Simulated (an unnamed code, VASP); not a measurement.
# Cross-check of SnSeS between VASP and the unnamed code, part 2 of 3

Wanted: the spread between two codes on one cell, functional and k mesh. The cell is taken from a series of runs on this material, whose earlier steps may have relaxed, scaled, displaced or heated it; both programs get it as it stands.

VASP 6.6.1 and the unnamed code.

So far: Starting point; VASP: zone-centre phonons, PBEsol, pair 1.

## Step 3: unnamed code: zone-centre phonons, PBEsol, pair 1

Level of this step: the unnamed code beside VASP: Kohn-Sham DFT, plane waves, PBEsol (unnamed code).

The unnamed code runs on its PAW soft_1 files.

The same cell, functional and mesh now go to the unnamed code, which takes its cutoff from its data sets.

The input, input.yaml:

```yaml
crystal:
  lattice:
    - [3.761777539, 0.0, 0.0]
    - [-1.8808887695, 3.2577949121, 0.0]
    - [0.0, 0.0, 30.0]
  atoms:
    - { symbol: Sn, position: [0.0, 0.0, 0.333923009] }
    - { symbol: S, position: [0.3333333333, 0.6666666667, 0.3819394936] }
    - { symbol: Se, position: [0.6666666667, 0.3333333333, 0.2808041643] }
  periodic: [true, true, false]
kpoints:
  mp_grid: { grid: [9, 9, 1] }
hamiltonian:
  xc: pbesol
  pseudopotentials: { kind: paw, paw: { folder: soft_1 }, xc_functional: pbe }
scf:
  occupations: { method: fixed }
output:
  eigenvalues: true
phonons:
  method: dfpt
```

The run is started by

```
$ dft run input.yaml --threads 8 --pin off --max-ram 16384MiB --backend cpu --events-out ev --progress --plain --runs-dir out
```

Numbers of over 12 decimals in the logs are rounded to 6 here.

Output:

```text
Engine: dft, aarch64-unknown-linux-gnu
Pseudopotentials: kind: paw
Pseudopotential: Sn, paw, valence charge 14, recommended cutoff 420 eV (normal), soft_1/Sn.paw
Pseudopotential: S, paw, valence charge 6, recommended cutoff 420 eV (normal), soft_1/S.paw
Pseudopotential: Se, paw, valence charge 16, recommended cutoff 420 eV (normal), soft_1/Se.paw
Functional definition: PBEsol
  exchange = pbesol_x
  correlation = pbesol_c
Crystal: 3 atoms, lattice volume = 367.653 Å³
Basis set: ecut = 420 eV, 7217 PW (Γ), exchange–correlation on 54×54×432 points (8 copies of the dense FFT grid, shifted against one another)
Bands: 22, of which v1, the nominal top of the filled ones, is band 18 counted from 1 (17 counted from 0)
Symmetry: 6 space group operations
k-points: 25 of 81 (irreducible under 2 space group operations, time reversal used)
Non-local potential: Sn, projectors of the file, l = 0: 2, l = 1: 2, l = 2: 2, l = 3: 1
Non-local potential: S, projectors of the file, l = 0: 2, l = 1: 2, l = 2: 1
Non-local potential: Se, projectors of the file, l = 0: 2, l = 1: 2, l = 2: 3, l = 3: 1
PAW form: soft (Blöchl's): semilocal exchange-correlation on the pseudo side does not see the compensation charge
PAW frozen core: Sn, regenerated for the run's functional, and the local potential with it (the file was generated under x = pbe(κ = 0.804, μ = 0.219515), c = pbe(β = 0.066725))
PAW frozen core: S, regenerated for the run's functional, and the local potential with it (the file was generated under x = pbe(κ = 0.804, μ = 0.219515), c = pbe(β = 0.066725))
PAW frozen core: Se, regenerated for the run's functional, and the local potential with it (the file was generated under x = pbe(κ = 0.804, μ = 0.219515), c = pbe(β = 0.066725))
PAW one-centre angular grid: Sn, 590 points (default); XC on 64 Gauss nodes
PAW one-centre angular grid: S, 110 points (default); XC on 64 Gauss nodes
PAW one-centre angular grid: Se, 590 points (default); XC on 64 Gauss nodes
Initial density: superposition of atomic densities (neutral atoms: chi_scale 0, normalization atom)
Initial wavefunctions: pseudopotential atomic-orbital guess
Functional: x = pbesol(κ = 0.804, μ = 0.123457), c = pbesol(β = 0.046)
SCF iter   1: F=—  HF=-12260.409564 eV  |F-HF|=—  |Δ(HF+E_count)|=         —  Δρ=1.50e-2  dr2=1.29e0  ethr=3.10e-3  ⟨swp⟩=7.5  Hψ=2922  notcnv=0  defer=44
preconditioner: auto → none  [insulator: Δε(μ)=1.321 eV  Ē_g=15.341 eV  n_scr=16 (ndim 8)  ℏωp=9.9 eV  f_vac=0.769  ε∞_Penn≈1.4]
SCF iter   2: F=—  HF=-12260.121740 eV  |F-HF|=—  |Δ(HF+E_count)|=   2.88e-1  Δρ=7.98e-3  dr2=7.12e-1  ethr=3.10e-3  ⟨swp⟩=5.0  Hψ=1487  notcnv=0  defer=41
SCF iter   3: F=—  HF=-12260.212505 eV  |F-HF|=—  |Δ(HF+E_count)|=   9.08e-2  Δρ=7.12e-3  dr2=1.78e0  ethr=1.98e-3  ⟨swp⟩=5.5  Hψ=1079  notcnv=0  defer=49  recentre
SCF iter   4: F=—  HF=-12260.030738 eV  |F-HF|=—  |Δ(HF+E_count)|=   1.82e-1  Δρ=4.04e-3  dr2=1.41e-1  ethr=1.98e-3  ⟨swp⟩=4.8  Hψ=1065  notcnv=0  defer=50
SCF iter   5: F=—  HF=-12260.016755 eV  |F-HF|=—  |Δ(HF+E_count)|=   1.40e-2  Δρ=1.61e-3  dr2=7.22e-3  ethr=3.93e-4  ⟨swp⟩=3.3  Hψ=792  notcnv=0  defer=50
SCF iter   6: F=—  HF=-12260.016754 eV  |F-HF|=—  |Δ(HF+E_count)|=   1.03e-7  Δρ=2.49e-4  dr2=2.92e-4  ethr=2.00e-5  ⟨swp⟩=4.9  Hψ=1254  notcnv=0  defer=50
SCF iter   7: F=—  HF=-12260.016686 eV  |F-HF|=—  |Δ(HF+E_count)|=   6.87e-5  Δρ=7.67e-5  dr2=4.38e-5  ethr=8.12e-7  ⟨swp⟩=2.8  Hψ=1129  notcnv=0  defer=50
SCF iter   8: F=—  HF=-12260.016684 eV  |F-HF|=—  |Δ(HF+E_count)|=   1.87e-6  Δρ=2.83e-5  dr2=4.49e-6  ethr=1.22e-7  ⟨swp⟩=3.6  Hψ=946  notcnv=0  defer=50
SCF iter   9: F=—  HF=-12260.016683 eV  |F-HF|=—  |Δ(HF+E_count)|=   5.04e-7  Δρ=7.82e-6  dr2=1.29e-7  ethr=1.25e-8  ⟨swp⟩=2.6  Hψ=1144  notcnv=0  defer=50
SCF iter  10: F=—  HF=-12260.016728 eV  |F-HF|=—  |Δ(HF+E_count)|=   4.48e-5  Δρ=2.46e-6  dr2=1.46e-8  ethr=3.58e-10  ⟨swp⟩=3.4  Hψ=1206  notcnv=0  defer=50
SCF iter  11: F=—  HF=-12260.016728 eV  |F-HF|=—  |Δ(HF+E_count)|=   1.25e-9  Δρ=4.57e-7  dr2=6.15e-10  ethr=4.06e-11  ⟨swp⟩=3.0  Hψ=1028  notcnv=0  defer=50
SCF iter  12: F=—  HF=-12260.016728 eV  |F-HF|=—  |Δ(HF+E_count)|=  1.80e-10  Δρ=1.14e-7  dr2=1.78e-10  ethr=1.00e-12  ⟨swp⟩=25.1  Hψ=6080  notcnv=0
SCF iter  13: F=-12260.016728 eV  HF=-12260.016728 eV  |F-HF|=2.55e-11  |Δ(HF+E_count)|=  9.09e-12  Δρ=5.23e-8  dr2=1.96e-11  ethr=1.00e-12  ⟨swp⟩=9.7  Hψ=2988  notcnv=0
SCF 1 converged in 13 iterations: F = -12260.016728 eV  dr2 = 1.96e-11
  greatest PAW one-centre occupation: 1.000 electrons in one spin orbital (limit 2), on the Se atom at site 2 (counted from 0), in its partial waves of l = 2
DFPT response loops at Γ: preconditioner auto → none (the input reference at scf.mixing.eps_inf says where Resta's filter doesn't serve); β = 0.50; Broyden in place of MSR1
SCF converged after 13 iterations
Free energy (F): -12260.016728 eV
Harris-Foulkes:  -12260.016728 eV  (|F-HF|=2.55e-11)
Internal energy: -12260.016728 eV  (E = F + TS)
E sigma→0 (E₀):  -12260.016728 eV
Fermi energy:    -6.282443 eV
--- Per-component energies (eV) ---
  E_band       = -981.584885
  E_kinetic    = 384.091327
  E_local      = -62189.701574  (includes V_loc(G=0)·N_el)
  E_nonlocal   = -171.025232
  E_hartree    = 30886.255531
  E_xc         = -295.947331
  E_vxc        = -251.684116  (∫ρ·V_xc dr)
  E_paw        = -6976.748494  (= ΣΔE_a)
  E_vpaw       = -525.776510  (= ΣTr[D̂ρ^β])
  E_aug_tail   = -0.000088  (compensation charges beyond the density's cutoff)
  E_ewald      = 26101.703892
  E_core_change = 1.355241  (= ΣΔE_core)
  E_smearing   = -0.000000  (= −TS)
  E_closure    = -0.000000  (closes the sum)
  Σ components = -12260.016728   (vs F -12260.016728, Δ=0.00e0)
--- Band table (eV; the first three rows and the last of 25) ---
  k-point 0: bands = [... 14 lower, -7.1882, -7.1882, -6.2824, -6.2824, -4.5594, -3.0811, -1.4957, -1.4957]
  k-point 1: bands = [... 14 lower, -7.4601, -7.2807, -6.9843, -6.2918, -4.0506, -2.4511, -1.6026, -1.2020]
  k-point 2: bands = [... 14 lower, -8.0066, -7.9899, -7.1306, -6.3976, -4.1138, -2.0926, -0.7177, -0.6228]
  k-point 24: bands = [... 14 lower, -9.5542, -8.4517, -7.5180, -6.7484, -4.0589, -1.2234, -0.4952, -0.1352]
--- Phonons (Γ-DFPT): 6 representative perturbations + reference, on 25 of 81 k-points (Σ response iterations 29) ---
  k mesh reduced under 2 symmetry operations, with k and −k counted as one. Each operation leaves every solved perturbation unchanged. A smaller set is not used because it would not reduce the number of displacements times k-points to solve
  ASR residual: 1.047e-4 → 0.000e0 eV/Å²; symmetrization residual: 1.145e-5 eV/Å²
  ASR residual per site (eV/Å²): 9.18e-5 3.17e-5 1.05e-4
  Γ frequencies (cm⁻¹): 0.00 0.00 0.00 132.63 132.63 183.91 183.91 217.67 318.27
  non-analytic LO–TO correction: not included (Born effective charges unavailable; polar crystals: no LO–TO splitting at Γ)
```

It took 24 s on 8 threads of Arm Neoverse V2, shared host; peak memory 1.4 GiB.

## Step 4: Differences

Known differences besides the potentials themselves: fixed occupations in the unnamed code, narrow Gaussian smearing in VASP; the unnamed code cuts the interaction across the vacuum, VASP repeats the sheet without a dipole correction; the data sets hold 36 valence electrons in the unnamed code (on its PAW soft_1 files) and 26 in VASP; the cutoff is 420 eV in the unnamed code and 500 eV in VASP; the unnamed code makes its cores anew for this functional, VASP keeps those of its PBE data sets. Total energies have different zeros and are not compared.

Both answers:

| quantity | unnamed code | VASP | difference |
| --- | --- | --- | --- |
| optical mode 1 to 2 (cm⁻¹) | 132.6 | 132.7 | -0.07 % |
| optical mode 3 to 4 (cm⁻¹) | 183.9 | 182.3 | +0.89 % |
| optical mode 5 (cm⁻¹) | 217.7 | 218.2 | -0.24 % |
| optical mode 6 (cm⁻¹) | 318.3 | 319.0 | -0.22 % |

Modes are paired by rising frequency, not by their patterns, so a pair may set unlike modes beside each other; they are those without the splitting of longitudinal modes. Where the cell holds vacuum, a pressure given here is an average over it and none of the material.

## Step 5: VASP: zone-centre phonons, PBEsol, pair 2

Second derivatives magnify differences that forces hide, and they need a tight electronic threshold.

The input, INCAR:

```
SYSTEM = SnSeS
PREC = Accurate
ENCUT = 500
EDIFF = 1E-08
NELM = 120
ISMEAR = 0
SIGMA = 0.01
LREAL = .FALSE.
ALGO = Normal
GGA = PS
NBANDS = 19
LORBIT = 11
LWAVE = .FALSE.
LCHARG = .FALSE.
ISIF = 2
IBRION = 8
LASPH = .TRUE.
GGA_COMPAT = .FALSE.
EFERMI = MIDGAP
NELMDL = -8
KPAR = 2
```

The input, POSCAR:

```
SnSeS
1.0
    3.7990228612      0.0000000000      0.0000000000
   -1.8995114306      3.2255395170      0.0000000000
    0.0000000000      0.0000000000     30.0000000000
Sn S Se
1 1 1
Direct
    0.0002958502      0.0005917004      0.3339220694
    0.3335045629      0.6670091258      0.3819416217
    0.6661995869      0.3323991738      0.2808029757
```

The input, KPOINTS:

```
Automatic mesh
0
Gamma
9 9 1
0 0 0
```

Potentials, in the order of the species: Sn_d, S and Se (PBE family, release 64).

The run is started by

```
$ mpirun -np 2 vasp_std
```

Output:

```text
[banner, memory and clock lines left out]
running    2 mpi-ranks, on    1 nodes
[...]
[... a notice as in an earlier step ...]

 LDA part: xc-table for (Slater+PW92), standard interpolation
 POSCAR, INCAR and KPOINTS ok, starting setup
[...]
entering main loop
       N       E                     dE             d eps       ncg     rms          rms(c)
DAV:   1     0.178167480714E+03    0.17817E+03   -0.10364E+04  1150   0.995E+02
DAV:   2     0.887701423596E+01   -0.16929E+03   -0.16477E+03  1237   0.219E+02
DAV:   3    -0.132724180245E+02   -0.22149E+02   -0.22083E+02  1229   0.914E+01
DAV:   4    -0.139139076461E+02   -0.64149E+00   -0.64064E+00  1357   0.186E+01
[...]
DAV:  28    -0.135336437043E+02   -0.65924E-07    0.16038E-10  1067   0.652E-05    0.251E-05
DAV:  29    -0.135336437185E+02   -0.14135E-07    0.48837E-10   975   0.412E-05    0.413E-06
DAV:  30    -0.135336437227E+02   -0.42774E-08    0.53599E-10   877   0.184E-05
   1 F= -.13533644E+02 E0= -.13533644E+02  d E =0.000000E+00
[...]
RMM:  11    -0.784229907799E-01   -0.27346E-07   -0.92688E-09  2030   0.259E-05    0.471E-06
RMM:  12    -0.784230112854E-01   -0.20506E-07   -0.12834E-08  2032   0.153E-05    0.234E-06
RMM:  13    -0.784230045002E-01    0.67852E-08    0.19063E-08  1898   0.134E-05    0.119E-06
 first order change of Fermi-energy  -0.27855E+00
 force on displaced ion       3 direction 2 :   0.000  -3.465  -0.144
 Linear response progress:
  Degree of freedom:   9/  9
       N       E                     dE             d eps       ncg     rms          rms(c)
RMM:   1    -0.117424122780E+00   -0.11742E+00    0.55353E-02  2168   0.153E+00
RMM:   2    -0.115759350650E+00    0.16648E-02   -0.23681E-03  1707   0.256E-01    0.104E-01
RMM:   3    -0.115505496115E+00    0.25385E-03   -0.32406E-04  1853   0.982E-02    0.470E-02
RMM:   4    -0.115448339425E+00    0.57157E-04   -0.57725E-05  1923   0.434E-02    0.268E-02
[...]
RMM:  12    -0.115429363311E+00   -0.49510E-06   -0.55254E-07  1886   0.293E-04    0.633E-05
RMM:  13    -0.115429749770E+00   -0.38646E-06   -0.78922E-08  2006   0.259E-04    0.360E-05
RMM:  14    -0.115429747640E+00    0.21297E-08    0.56357E-08  2043   0.791E-05    0.361E-05
 first order change of Fermi-energy  -0.14669E+01
 force on displaced ion       3 direction 3 :  -0.000  -0.138  -9.422
 Linear response finished
```

Hardware: 2 MPI ranks of Intel Xeon 6975P-C (Granite Rapids), shared host.

Parts of OUTCAR (step 5):

```text
  Total       -0.9574186     -0.2430635      0.0205891      0.0000000     -0.0006074      0.0000000
  in kB       -4.1726976     -1.0593384      0.0897332      0.0000000     -0.0026470      0.0000000
  external PRESSURE =      -1.7141010 kB  Pullay stress =       0.0000000 kB

 POSITION                                       TOTAL-FORCE (eV/Angst)
 -----------------------------------------------------------------------------------
     -0.00000      0.00191     10.01766         0.000000      0.001480      0.008816
      0.00000      2.15146     11.45825        -0.000000     -0.000989      0.008782
      1.89951      1.07217      8.42409         0.000000     -0.000491     -0.017598
 -----------------------------------------------------------------------------------
    total drift:                               -0.000000      0.000242      0.000204

[... 2 further parts left out ...]
```

## Step 6: unnamed code: zone-centre phonons, PBEsol, pair 2

The same cell, functional and mesh now go to the unnamed code, which takes its cutoff from its data sets.

The cell is taken from a series of runs on this material, whose earlier steps may have relaxed, scaled, displaced or heated it; both programs get it as it stands.

input.yaml, the sections that differ from step 3:

```yaml
crystal:
  lattice:
    - [3.7990228612, 0.0, 0.0]
    - [-1.8995114306, 3.225539517, 0.0]
    - [0.0, 0.0, 30.0]
  atoms:
    - { symbol: Sn, position: [0.0002958502, 0.0005917004, 0.3339220694] }
    - { symbol: S, position: [0.3335045629, 0.6670091258, 0.3819416217] }
    - { symbol: Se, position: [0.6661995869, 0.3323991738, 0.2808029757] }
  periodic: [true, true, false]
# kpoints, hamiltonian, scf, output, phonons: as in step 3
```

The run is started by

```
$ dft run input.yaml --threads 8 --pin off --max-ram 16384MiB --backend cpu --events-out ev --progress --plain --runs-dir out
```

Output:

```text
zone centre: on kpoints.mp_grid the ground state, and the responses unless they are solved on pairs of k-points, stand on 25 of the mesh's 81 k-points, reduced under 2 symmetry operations, with k and −k counted as one. Each operation leaves every solved displacement unchanged or reverses it
[...]
Crystal: 3 atoms, lattice volume = 367.617 Å³
[...]
k-point 2: bands = [... 14 lower, -8.0686, -7.9772, -7.1422, -6.4628, -4.1518, -2.1591, -0.6940, -0.6450]
  k-point 24: bands = [... 14 lower, -9.5321, -8.4907, -7.5254, -6.7330, -3.9911, -1.1895, -0.4479, -0.0530]
[...]
ASR residual: 2.115e-4 → 0.000e0 eV/Å²; symmetrization residual: 1.464e-5 eV/Å²
  ASR residual per site (eV/Å²): 6.71e-5 2.11e-4 4.54e-5
  Γ frequencies (cm⁻¹): 0.00 0.00 0.00 131.42 133.73 178.81 188.70 217.69 318.44
[...]
[key lines of the parts left out:]
SCF converged after 12 iterations
Free energy (F): -12260.013213 eV
Fermi energy:    -6.228723 eV
```

Wall time 33 s (8 threads of Arm Neoverse V2, shared host); peak memory 1.4 GiB.

## Step 7: Comparison

What differs besides the data sets and the points named for the pairs above, as far as they apply: the data sets hold 36 valence electrons in the unnamed code (on its PAW soft_1 files) and 26 in VASP. Total energies have different zeros and are not compared.

Both answers:

| quantity | unnamed code | VASP | difference |
| --- | --- | --- | --- |
| optical mode 1 (cm⁻¹) | 131.4 | 131.8 | -0.31 % |
| optical mode 2 (cm⁻¹) | 133.7 | 133.8 | -0.02 % |
| optical mode 3 (cm⁻¹) | 178.8 | 177.6 | +0.70 % |
| optical mode 4 (cm⁻¹) | 188.7 | 187.1 | +0.86 % |
| optical mode 5 (cm⁻¹) | 217.7 | 218.2 | -0.24 % |
| optical mode 6 (cm⁻¹) | 318.4 | 319.1 | -0.20 % |

Modes are paired by rising frequency, not by their patterns, so a pair may set unlike modes beside each other; they are those without the splitting of longitudinal modes. Where the cell holds vacuum, a pressure given here is an average over it and none of the material.

(Part 2 of 3 ends here.)

[Lines on the potential files, build, host, timing and source positions are cut from VASP's logs without a mark.]

[Logs are printed without paths, hosts, clocks, repeated set-up lines and the standing remarks that a program may print on its own settings, such as how far it seeks lower states.]

[Hosts, paths, dates, database ids (printed as entryN), source tags and the programs' standing remarks are cut or masked in the printed files.]

[VASP runs that did not converge can be left out without a line of their own.]
